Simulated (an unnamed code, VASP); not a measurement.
# Cross-check of Ga2O3 (partly crystallised Ga2O3) between VASP and the unnamed code, part 2 of 2

Aim: how closely do two programs agree when they are given the same cell, functional and k mesh? Of the first pair: The structure shown is the start of the unnamed-code relaxation below; VASP solves that cell, so the two are compared at the walk's first step.

VASP 6.6.1 and the unnamed code.

So far: The structure; the unnamed code: relaxation, PBE.

## Step 3: VASP: single point, PBE, start cell, pair 1

Level of this step: PBE, spin-polarised from a ferromagnetic start; plane waves and PAW (Ga_d, O) (VASP).

The same cell, functional, mesh and smearing now go to VASP, with its own data sets.

Lines of VASP's logs that name or quote its potential files are left out.

INCAR

```
SYSTEM = Ga2O3
PREC = Accurate
ENCUT = 520
EDIFF = 1E-06
NELM = 200
ISMEAR = -1
SIGMA = 0.01
LREAL = Auto
ALGO = Normal
GGA = PE
NELECT = 703
NBANDS = 408
ISPIN = 2
MAGMOM = -0 -0 -0 0 -0 0 -0 0 -0 0 -0 0 -0 0 0 -0 0 -0 0 -0 0 0 0 0 0 0 -0 0 -0 0 -0 -0 0 0 -0 0.03 0 0.21 0 0 0.02 0 0 0 0.11 0.01 0 0.03 0 0.01 0.01 0 0.08 0 0 0 0.04 0.02 0.06 0.01 0.01 0 0 -0 0.01 0.01 0 0 0 0.01 0.01 0.02 0 0.01 0.06 0.01 0.06 0 0 0.01
LORBIT = 11
LWAVE = .FALSE.
LCHARG = .FALSE.
ISIF = 2
LASPH = .TRUE.
GGA_COMPAT = .FALSE.
NCORE = 2
```

POSCAR

```
Ga2O3
1.0
    9.3322300000      0.0000000000      0.0000000000
    0.0000000000      9.3322300000      0.0000000000
    0.0000000000      0.0000000000      9.3322300000
Ga O
32 48
Direct
    0.7844748790      0.8996992144      0.3287745801
    0.6217806462      0.6130581865      0.2843050375
    0.7907649083      0.8073204368      0.0106834058
    0.7869608872      0.1083128041      0.8156785677
    0.2773720751      0.1376948489      0.5572515894
    0.2806617497      0.1048409651      0.0783092573
    0.4268647472      0.8032270958      0.0168877107
    0.0911250580      0.9026031292      0.8352880287
    0.9430221930      0.6187052827      0.3028750899
    0.0743980806      0.6227128993      0.0273353743
    0.2732251563      0.6012925099      0.8032592424
    0.6143119062      0.6145583639      0.8189253801
    0.6108936449      0.1298403490      0.5443179176
    0.2995961308      0.8449856037      0.6077539881
    0.4415343385      0.3388900616      0.3092186969
    0.4525392109      0.9000635432      0.3208236402
    0.6183623850      0.1110345544      0.0879103923
    0.1202499295      0.8976311128      0.3196449295
    0.8022734116      0.4219677398      0.7100553673
    0.9533091233      0.1096951104      0.0884461699
    0.4514033623      0.1175924725      0.8159786032
    0.1267114077      0.3491984231      0.2781221637
    0.6142904751      0.8324912695      0.6177944607
    0.4591935690      0.4373016953      0.5884659937
    0.2879268942      0.6200232956      0.3001854862
    0.1080449153      0.4194817316      0.5651489515
    0.9592241083      0.1113881677      0.5568979762
    0.1162315974      0.2805545941      0.8764893278
    0.9385216610      0.7236319722      0.6261847383
    0.7953725958      0.3972898225      0.0484664437
    0.4385339838      0.3893924603      0.0253851437
    0.7909149260      0.3170946280      0.3550491147
    0.4438167512      0.5257050030      0.8844831300
    0.6052358332      0.2788829680      0.4132988578
    0.1298724956      0.7599255483      0.6925247235
    0.2842407442      0.9691574254      0.2214583224
    0.6157477902      0.2197224029      0.9132329572
    0.9386395320      0.9948104580      0.7258179449
    0.9550021806      0.5220509996      0.6384861925
    0.2757004489      0.2814761316      0.4127309335
    0.4430023692      0.9997074654      0.9863666026
    0.9755331791      0.2790329857      0.4208104601
    0.2516118870      0.7499065068      0.9406754870
    0.9176477648      0.2547408283      0.9218268302
    0.7633652407      0.7464560989      0.7122734866
    0.1149243000      0.2471006394      0.6702363744
    0.1157172509      0.5195221292      0.3886530872
    0.6292815329      0.5030201785      0.6504233179
    0.3151336819      0.2494687765      0.9184942934
    0.7844105857      0.7290540417      0.1959767387
    0.4500746338      0.7415698070      0.6920532392
    0.7816781198      0.5149465883      0.3745407046
    0.7836819281      0.0448124403      0.4675838465
    0.2821940737      0.7846677589      0.4210033400
    0.1333550502      0.4855859746      0.8948343536
    0.4507925758      0.2178686123      0.1540574975
    0.1256398524      0.0189236656      0.4852645081
    0.1172924371      0.2246515570      0.1350159608
    0.9539842031      0.9706576027      0.2307487064
    0.6089005522      0.4596543377      0.1368376047
    0.2992746643      0.4527535219      0.1761958289
    0.7894254642      0.2305879731      0.1708916304
    0.4586149291      0.5234440214      0.3989400176
    0.9437294194      0.7787313429      0.4340655985
    0.4444918310      0.0119478410      0.4882541472
    0.2789579768      0.5043489070      0.6317246789
    0.7750987706      0.5083672391      0.8880728400
    0.1176246192      0.7116948468      0.2051706827
    0.6092005876      0.7624972809      0.9489800401
    0.9596741615      0.4863253477      0.1395272084
    0.7889325488      0.0068793847      0.9945747158
    0.2883126541      0.0085402953      0.7260322560
    0.4495174251      0.7220567860      0.2006272884
    0.6166264655      0.0137587693      0.7172026407
    0.1141099180      0.0478127950      0.9614636587
    0.9653534043      0.7623901254      0.9334103424
    0.6178051763      0.9753938769      0.2283484226
    0.4478993767      0.2413892499      0.6444976174
    0.6212448686      0.7867251450      0.4232750372
    0.7912149615      0.2362350692      0.6519663575
```

KPOINTS

```
Automatic mesh
0
Gamma
1 1 1
0 0 0
```

The projector-augmented-wave data sets are Ga_d and O (PBE family, release 64).

Command:

```bash
> mpirun -np 8 vasp_gam
```

Numbers of over 12 decimals in the logs are rounded to 6 here.

The program printed:

```text
[banner, memory and clock lines left out]
running    8 mpi-ranks, on    1 nodes
[...]
LDA part: xc-table for (Slater+PW92), standard interpolation
 POSCAR, INCAR and KPOINTS ok, starting setup
[...]
entering main loop
       N       E                     dE             d eps       ncg     rms          rms(c)
DAV:   1     0.207426889749E+05    0.20743E+05   -0.24358E+05  1680   0.374E+03
DAV:   2     0.504603264865E+04   -0.15697E+05   -0.14834E+05  1632   0.110E+03
DAV:   3     0.232473362925E+03   -0.48136E+04   -0.45606E+04  2064   0.403E+02
DAV:   4    -0.478531230283E+03   -0.71100E+03   -0.69426E+03  1920   0.162E+02
DAV:   5    -0.542440235702E+03   -0.63909E+02   -0.63313E+02  2352   0.511E+01BRMIX: very serious problems
 the old and the new charge density differ
 old charge density:   704.00000 new  703.00000
    0.488E+01
DAV:   6    -0.470843265786E+03    0.71597E+02   -0.28318E+02  2896   0.671E+01    0.139E+01
DAV:   7    -0.473311654765E+03   -0.24684E+01   -0.38609E+01  1880   0.134E+01    0.102E+01
DAV:   8    -0.473219474375E+03    0.92180E-01   -0.75805E+00  2112   0.160E+01    0.680E+00
DAV:   9    -0.473156020506E+03    0.63454E-01   -0.20793E+00  1984   0.574E+00    0.342E+00
[...]
DAV:  22    -0.473080817080E+03   -0.34913E-06   -0.15618E-05  2040   0.291E-02    0.107E-02
DAV:  23    -0.473080818129E+03   -0.10493E-05   -0.16409E-05  1848   0.138E-02    0.413E-03
DAV:  24    -0.473080818501E+03   -0.37160E-06   -0.68587E-06  1296   0.101E-02
   1 F= -.47308082E+03 E0= -.47307776E+03  d E =-.612002E-02  mag=    -0.9998
```

Hardware: 8 MPI ranks of Intel Xeon Platinum 8259CL at 2.50GHz (Skylake/Cascade Lake), shared host.

OUTCAR, selected parts (step 3):

```text
  Total       17.0683950     46.4192150     62.1281794     -3.6799905      0.8395526     -1.5742917
  in kB       33.6470478     91.5065271    122.4737198     -7.2543914      1.6550160     -3.1034124
  external PRESSURE =      82.5424316 kB  Pullay stress =       0.0000000 kB

 POSITION                                       TOTAL-FORCE (eV/Angst)
 -----------------------------------------------------------------------------------
      7.32090      8.39620      3.06820         0.016961     -0.281036      0.112017
      5.80260      5.72120      2.65320        -0.107420      0.014500      0.044862
      7.37960      7.53410      0.09970         0.008107     -0.110820     -0.047152
      7.34410      1.01080      7.61210        -0.187744      0.235428      0.138382
      2.58850      1.28500      5.20040         0.079183      0.258749     -0.020553
      2.61920      0.97840      0.73080         0.069525      0.181129     -0.056651
      3.98360      7.49590      0.15760        -0.054516     -0.119074     -0.051708
[...]
2.63350      7.32270      3.92890         0.002932      0.081559      0.022938
      1.24450      4.53160      8.35080        -0.021230     -0.021170     -0.015171
      4.20690      2.03320      1.43770         0.048239     -0.070950      0.038330
      1.17250      0.17660      4.52860        -0.063774     -0.048885     -0.052074
      1.09460      2.09650      1.26000        -0.003563     -0.112281     -0.048548
      8.90280      9.05840      2.15340        -0.030183      0.020951      0.057024
[...]
-----------------------------------------------------------------------------------
    total drift:                                0.011007     -0.018547     -0.001796

  FREE ENERGIE OF THE ION-ELECTRON SYSTEM (eV)
  ---------------------------------------------------
  free  energy   TOTEN  =      -473.0808185009 eV

  energy  without entropy=     -473.0746984806  energy(sigma->0) =     -473.07775849

 magnetization (x)
# of ion       s       p       d       tot
------------------------------------------
    1        0.001   0.002   0.000   0.003
    2        0.001   0.001  -0.000   0.002
    3        0.000   0.000   0.000   0.001
    4        0.001   0.001  -0.001   0.000
    5        0.000   0.001  -0.000   0.001
    6        0.001   0.001  -0.000   0.002
    7        0.000   0.001  -0.000   0.001
    8        0.001   0.001  -0.001   0.001
    9        0.001   0.001  -0.001   0.001
   10        0.001   0.000  -0.001  -0.000
   11        0.001   0.001  -0.001   0.000
   12        0.000   0.001  -0.000   0.002
   13        0.000   0.001   0.000   0.001
[...]
--------------------------------------------------
tot          0.009  -0.839  -0.017  -0.848

[... 3 further parts left out ...]
[key lines of the parts left out:]
E-fermi :   4.1370
```

The run ends at a pressure of 8.25 GPa, with forces up to 0.36 eV/Å.

## Step 4: Comparison

Known differences besides the potentials themselves: VASP starts from the moments at which the unnamed code ended; the cutoff is 420 eV in the unnamed code and 520 eV in VASP (PREC = Accurate, projectors in real space). Total energies have different zeros and are not compared.

Forces on 10 of the 80 atoms, those with the largest forces and the largest differences (eV/Å; atoms numbered as in POSCAR):

```csv
atom,"unnamed code x, y, z","VASP x, y, z"
Ga4,"-0.192, 0.246, 0.129","-0.188, 0.235, 0.138"
Ga8,"0.155, -0.271, 0.116","0.181, -0.260, 0.131"
Ga17,"0.018, 0.272, -0.165","0.020, 0.251, -0.135"
Ga18,"0.117, -0.303, 0.088","0.098, -0.299, 0.091"
Ga20,"-0.096, 0.274, -0.172","-0.095, 0.259, -0.152"
Ga22,"0.029, 0.073, 0.062","0.005, 0.053, 0.007"
Ga27,"0.065, 0.348, -0.073","0.073, 0.349, -0.075"
Ga29,"0.306, -0.187, -0.109","0.303, -0.178, -0.094"
O37,"0.008, -0.044, -0.003","0.019, 0.017, -0.017"
O51,"0.077, -0.050, -0.002","0.069, -0.093, 0.031"
```

The forces differ by 16 meV/Å r.m.s., which is 17.3 % of the r.m.s. force of 0.090 eV/Å (both taken over all components). Moments aren't recorded for both runs of this pair, so they may hold unlike magnetic states. The cell carries a charge of +1 e against a uniform background, so its pressure also hangs on how the neutralising background is counted, and in a defect's cell a gap may be the spacing between its levels.

## Step 5: unnamed code: relaxation, PBE

This run makes the geometry at which the two programs are then compared.

The structure compared here is the end of the unnamed-code relaxation.

This is the run of step 2 again, met here at its other cell.

## Step 6: VASP: single point, PBE, relaxed atoms in a fixed cell, pair 2

The same cell, functional, mesh and smearing now go to VASP, with its own data sets.

INCAR is that of step 3.

POSCAR

```
Ga2O3
1.0
    9.3322300000      0.0000000000      0.0000000000
    0.0000000000      9.3322300000      0.0000000000
    0.0000000000      0.0000000000      9.3322300000
Ga O
32 48
Direct
    0.7842300000      0.8971000000      0.3298600000
    0.6207600000      0.6129800000      0.2832300000
    0.7909600000      0.8070900000      0.0094000000
    0.7828300000      0.1112900000      0.8179100000
    0.2771400000      0.1371000000      0.5575900000
    0.2803200000      0.1048900000      0.0784400000
    0.4275100000      0.8025300000      0.0148900000
    0.0942500000      0.8971700000      0.8382100000
    0.9430700000      0.6184600000      0.3013000000
    0.0741400000      0.6213600000      0.0277300000
    0.2720100000      0.5997100000      0.8029700000
    0.6126600000      0.6123500000      0.8212400000
    0.6100300000      0.1305700000      0.5453900000
    0.3029300000      0.8436000000      0.6083000000
    0.4388200000      0.3371800000      0.3115900000
    0.4513000000      0.8993600000      0.3215000000
    0.6182900000      0.1129000000      0.0898900000
    0.1193200000      0.8963900000      0.3214700000
    0.8044900000      0.4221700000      0.7105600000
    0.9513600000      0.1103800000      0.0882900000
    0.4506700000      0.1180500000      0.8165300000
    0.1240400000      0.3503600000      0.2754000000
    0.6176000000      0.8324700000      0.6176900000
    0.4615600000      0.4391200000      0.5886300000
    0.2875800000      0.6199200000      0.2998200000
    0.1116800000      0.4170000000      0.5625500000
    0.9590500000      0.1150300000      0.5572500000
    0.1155400000      0.2810900000      0.8767500000
    0.9442000000      0.7179600000      0.6212900000
    0.7945400000      0.3977000000      0.0475100000
    0.4369400000      0.3894800000      0.0269600000
    0.7896800000      0.3207300000      0.3538300000
    0.4425600000      0.5251500000      0.8851500000
    0.6054900000      0.2781500000      0.4130500000
    0.1312800000      0.7595600000      0.6910100000
    0.2826200000      0.9713600000      0.2237400000
    0.6152000000      0.2200200000      0.9137400000
    0.9388900000      0.9987100000      0.7303800000
    0.9580400000      0.5186300000      0.6373600000
    0.2720200000      0.2819300000      0.4138200000
    0.4427700000      0.9997700000      0.9881000000
    0.9735500000      0.2786100000      0.4187700000
    0.2517400000      0.7509800000      0.9382000000
    0.9164300000      0.2554900000      0.9210500000
    0.7711500000      0.7494800000      0.7092300000
    0.1140100000      0.2456300000      0.6704600000
    0.1153300000      0.5198800000      0.3878000000
    0.6324200000      0.5067300000      0.6499000000
    0.3142900000      0.2486600000      0.9188100000
    0.7841100000      0.7296100000      0.1946200000
    0.4536900000      0.7397500000      0.6906500000
    0.7809600000      0.5174400000      0.3747900000
    0.7835300000      0.0382200000      0.4740900000
    0.2827300000      0.7847000000      0.4210700000
    0.1328900000      0.4852300000      0.8950500000
    0.4502000000      0.2185000000      0.1550200000
    0.1237900000      0.0192700000      0.4862300000
    0.1165500000      0.2245200000      0.1325300000
    0.9530100000      0.9730500000      0.2331700000
    0.6092100000      0.4609900000      0.1348700000
    0.2977800000      0.4526400000      0.1758900000
    0.7883900000      0.2312900000      0.1707800000
    0.4586100000      0.5226300000      0.3981200000
    0.9461800000      0.7785500000      0.4316300000
    0.4434000000      0.0128700000      0.4885000000
    0.2803700000      0.5042200000      0.6312300000
    0.7764000000      0.5104000000      0.8876100000
    0.1180000000      0.7122300000      0.2038200000
    0.6099000000      0.7648600000      0.9446400000
    0.9599600000      0.4845000000      0.1400100000
    0.7879000000      0.0069800000      0.9957900000
    0.2885900000      0.0073300000      0.7267600000
    0.4494300000      0.7229400000      0.1991900000
    0.6159700000      0.0133900000      0.7180200000
    0.1119800000      0.0460400000      0.9613400000
    0.9656000000      0.7611400000      0.9336000000
    0.6177500000      0.9778200000      0.2318900000
    0.4484500000      0.2425900000      0.6447800000
    0.6208000000      0.7862600000      0.4230300000
    0.7901500000      0.2363700000      0.6516600000
```

KPOINTS is that of step 3.

Command:

```bash
> mpirun -np 8 vasp_gam
```

The program printed:

```text
[... set-up lines as in an earlier step ...]
 entering main loop
       N       E                     dE             d eps       ncg     rms          rms(c)
DAV:   1     0.209012441682E+05    0.20901E+05   -0.24293E+05  1640   0.374E+03
DAV:   2     0.496435773817E+04   -0.15937E+05   -0.15143E+05  1632   0.108E+03
DAV:   3     0.223291489865E+03   -0.47411E+04   -0.44980E+04  2024   0.399E+02
DAV:   4    -0.471253185144E+03   -0.69454E+03   -0.67790E+03  1824   0.159E+02
DAV:   5    -0.542738469239E+03   -0.71485E+02   -0.70814E+02  2472   0.529E+01BRMIX: very serious problems
 the old and the new charge density differ
 old charge density:   704.00000 new  703.00000
    0.491E+01
DAV:   6    -0.470920841337E+03    0.71818E+02   -0.29033E+02  2984   0.673E+01    0.148E+01
DAV:   7    -0.473293899742E+03   -0.23731E+01   -0.38241E+01  1864   0.140E+01    0.107E+01
DAV:   8    -0.473213279763E+03    0.80620E-01   -0.65520E+00  2144   0.154E+01    0.763E+00
DAV:   9    -0.473106577207E+03    0.10670E+00   -0.17287E+00  2072   0.570E+00    0.348E+00
[...]
DAV:  22    -0.473158572878E+03    0.39116E-05   -0.27610E-05  1896   0.223E-02    0.176E-02
DAV:  23    -0.473158573405E+03   -0.52713E-06   -0.29930E-05  1800   0.134E-02    0.155E-02
DAV:  24    -0.473158573185E+03    0.22002E-06   -0.66326E-06  1352   0.944E-03
   1 F= -.47315857E+03 E0= -.47315811E+03  d E =-.931169E-03  mag=    -1.0000
```

From OUTCAR (step 6):

```text
  Total       15.4836400     46.4310150     61.8104804     -3.7425700      1.3720603     -2.5595080
  in kB       30.5230092     91.5297885    121.8474375     -7.3777548      2.7047521     -5.0455762
  external PRESSURE =      81.3000784 kB  Pullay stress =       0.0000000 kB

 POSITION                                       TOTAL-FORCE (eV/Angst)
 -----------------------------------------------------------------------------------
      7.31861      8.37194      3.07833         0.011092      0.040956     -0.008812
      5.79308      5.72047      2.64317        -0.008880      0.007299     -0.000693
      7.38142      7.53195      0.08772         0.012162      0.003451     -0.014605
      7.30555      1.03858      7.63292        -0.000941     -0.001699      0.005990
      2.58633      1.27945      5.20356        -0.016005     -0.008283     -0.009071
      2.61601      0.97886      0.73202        -0.008430     -0.028122      0.027794
      3.98962      7.48939      0.13896        -0.005313      0.021348      0.001857
[...]
2.63850      7.32300      3.92952        -0.003063     -0.015956      0.015716
      1.24016      4.52828      8.35281        -0.013267     -0.017922     -0.008256
      4.20137      2.03909      1.44668        -0.001470     -0.016437      0.013378
      1.15524      0.17983      4.53761         0.006859     -0.027509      0.012353
      1.08767      2.09527      1.23680        -0.002026      0.039915     -0.000654
      8.89371      9.08073      2.17600        -0.014100     -0.008183     -0.003576
[...]
-----------------------------------------------------------------------------------
    total drift:                                0.016285     -0.000404      0.021228

  FREE ENERGIE OF THE ION-ELECTRON SYSTEM (eV)
  ---------------------------------------------------
  free  energy   TOTEN  =      -473.1585731846 eV

  energy  without entropy=     -473.1576420154  energy(sigma->0) =     -473.15810760

 magnetization (x)
# of ion       s       p       d       tot
------------------------------------------
    1        0.001   0.002   0.000   0.003
    2        0.000   0.000  -0.000   0.000
    3        0.000   0.000   0.000   0.001
    4        0.001   0.002  -0.002   0.002
    5        0.000   0.001  -0.000   0.001
    6        0.001   0.001  -0.001   0.001
    7        0.000   0.000   0.000   0.001
    8        0.002   0.002  -0.003   0.001
    9        0.000   0.000  -0.000   0.000
   10        0.000   0.000  -0.000   0.000
   11        0.000   0.000  -0.000   0.000
   12        0.001   0.001  -0.001   0.001
   13        0.001   0.001   0.000   0.002
[...]
--------------------------------------------------
tot          0.008  -0.838  -0.016  -0.846

[... 2 parts as in an earlier step ...]

[... 1 further part left out ...]
[key lines of the parts left out:]
E-fermi :   4.2459
```

The run ends at a pressure of 8.13 GPa, with forces up to 0.071 eV/Å.

## Step 7: Differences

What differs besides the data sets and the points named for the pairs above, as far as they apply: site moments are counted in spheres of each program's own size. Total energies have different zeros and are not compared.

Compared:

```csv
quantity,unnamed code,VASP,difference
total moment (μB),-1.00,-1.00,0.00
moment on O38 (μB),-0.21,-0.20,-0.01
moment on O45 (μB),-0.11,-0.11,0.00
moment on O53 (μB),-0.08,-0.08,0.00
moment on O59 (μB),-0.06,-0.06,0.00
moment on O77 (μB),-0.06,-0.06,0.00
moment on O75 (μB),-0.06,-0.06,0.00
```

The largest component of a force difference here is 61 meV/Å. Without spin-orbit coupling the overall direction of the spins is arbitrary; the signs of the unnamed code's moments are turned here to match VASP's. The cell carries a charge of +1 e against a uniform background, so its pressure also hangs on how the neutralising background is counted, and in a defect's cell a gap may be the spacing between its levels.

## Step 8: Outcome

```json
{
 "r.m.s. force difference (single point, PBE, start cell, pair 1)": "16 meV/Å",
 "r.m.s. force difference (single point, PBE, relaxed atoms in a fixed cell, pair 2)": "15 meV/Å"
}
```

What this shows: The r.m.s. force difference is 16 meV/Å (single point, PBE, start cell, pair 1), beyond the 12 meV/Å picked in this series as the mark of a large difference. What causes the difference of the single point, PBE, start cell, pair 1 pair stays open here. What causes the difference of the single point, PBE, relaxed atoms in a fixed cell, pair 2 pair stays open here. Such differences can come from data sets, numerical settings and the points named under the comparisons, not from the functional's error against experiment.

[Lines on the potential files, build, host, timing and source positions are cut from VASP's logs without a mark.]

[Logs are printed without paths, hosts, clocks, repeated set-up lines and the standing remarks that a program may print on its own settings, such as how far it seeks lower states.]

[Hosts, paths, dates, database ids (printed as entryN), source tags and the programs' standing remarks are cut or masked in the printed files.]

[VASP runs that did not converge can be left out without a line of their own.]
